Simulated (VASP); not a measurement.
Data:

```
CELL_PARAMETERS angstrom
      5.57642     0.00000     0.00000
      2.78821     4.82932     0.00000
      0.00000     0.00000    21.02088
ATOMIC_POSITIONS crystal
  Pd 0.00000 0.00000 0.33755
  Pd 0.50000 0.00000 0.33755
  Pd 0.00000 0.50000 0.33755
  Pd 0.50000 0.50000 0.33755
  Pd 0.16667 0.16667 0.44585
  Pd 0.66667 0.16667 0.44585
  Pd 0.16667 0.66667 0.44585
  Pd 0.66667 0.66667 0.44585
  Pd 0.83333 0.33333 0.55415
  Pd 0.33333 0.33333 0.55415
  Pd 0.83333 0.83333 0.55415
  Pd 0.33333 0.83333 0.55415
  Pd 0.00000 0.00000 0.66245
  Pd 0.50000 0.00000 0.66245
  Pd 0.00000 0.50000 0.66245
  Pd 0.50000 0.50000 0.66245
  Cl 0.00000 0.00000 0.77866
```

Computed with PBE GGA, VASP's PBE PAW potentials (set 64) (plane waves; VASP 6.6.1). Settings: PREC = Normal, EDIFF = 1E-5, 400 eV cut-off, 6×6×1 Γ-centred mesh, first-order Methfessel-Paxton smearing of 0.10 eV, potentials Pd Cl.

Question: The ions are relaxed. Which structure does the run end with?

Answer: 
```
CELL_PARAMETERS angstrom
      5.57642     0.00000     0.00000
      2.78821     4.82932     0.00000
      0.00000     0.00000    21.02088
ATOMIC_POSITIONS crystal
  Pd 0.00000 0.00000 0.33891
  Pd 0.49966 0.00069 0.33816
  Pd 0.00069 0.49966 0.33816
  Pd 0.49966 0.49966 0.33816
  Pd 0.16668 0.16668 0.44723
  Pd 0.66665 0.16668 0.44723
  Pd 0.16668 0.66665 0.44723
  Pd 0.66667 0.66667 0.44605
  Pd 0.83347 0.33306 0.55451
  Pd 0.33333 0.33333 0.55378
  Pd 0.83347 0.83347 0.55451
  Pd 0.33306 0.83347 0.55451
  Pd 0.00000 0.00000 0.66298
  Pd 0.50040 0.99920 0.66245
  Pd 0.99920 0.50040 0.66245
  Pd 0.50040 0.50040 0.66245
  Cl 0.00000 0.00000 0.76990
```

Question: How much energy does the relaxation gain?

Answer: The energy (σ→0) changes by -10.1 meV/atom, in 11 ionic steps.

The cell is a thin slab with vacuum, built from Pd (fcc): (111) face, Cl adsorbed on top of a Pd atom. Symmetry holds Cl at this site during the relaxation, so the end structure isn't the most stable adsorption site: Cl prefers the hollows of this face.
